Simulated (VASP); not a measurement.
Data:

```yaml
crystal:
  lattice:
    - [4.87749, 0.00000, 0.00000]
    - [0.00000, 3.44891, 0.00000]
    - [0.00000, 0.00000, 32.26763]
  atoms:
    - { symbol: Be, position: [0.94069, 0.00000, 0.72871] }
    - { symbol: Be, position: [0.50976, 0.50000, 0.68952] }
    - { symbol: Be, position: [0.00792, 0.00000, 0.63354] }
    - { symbol: Be, position: [0.50781, 0.50000, 0.58065] }
    - { symbol: Be, position: [0.00665, 0.00000, 0.52675] }
    - { symbol: Be, position: [0.50665, 0.50000, 0.47325] }
    - { symbol: Be, position: [0.00781, 0.00000, 0.41935] }
    - { symbol: Be, position: [0.50792, 0.50000, 0.36646] }
    - { symbol: Be, position: [0.00976, 0.00000, 0.31048] }
    - { symbol: Be, position: [0.44069, 0.50000, 0.27129] }
    - { symbol: S, position: [0.25923, 0.00000, 0.68749] }
    - { symbol: S, position: [0.74808, 0.50000, 0.74379] }
    - { symbol: S, position: [0.25737, 0.00000, 0.58029] }
    - { symbol: S, position: [0.75605, 0.50000, 0.63428] }
    - { symbol: S, position: [0.25645, 0.00000, 0.47310] }
    - { symbol: S, position: [0.75645, 0.50000, 0.52690] }
    - { symbol: S, position: [0.25605, 0.00000, 0.36572] }
    - { symbol: S, position: [0.75737, 0.50000, 0.41971] }
    - { symbol: S, position: [0.24808, 0.00000, 0.25621] }
    - { symbol: S, position: [0.75923, 0.50000, 0.31251] }
```

These are PBE GGA, VASP's PBE PAW potentials (set 64) (plane waves; VASP) values and carry that method's errors. Settings: PREC = Normal, LREAL = Auto, 400 eV cut-off, 4×6×1 Γ-centred mesh, Gaussian smearing of 0.050 eV, potentials Be S.

Task: Predict the energy per atom (σ→0).

Result: 
- energy per atom (σ→0): -4.941 eV/atom

Total energies compare only between runs with the same potentials, cut-off and functional.

The cell is a thin slab with vacuum, built from BeS (zinc blende): (110) face.
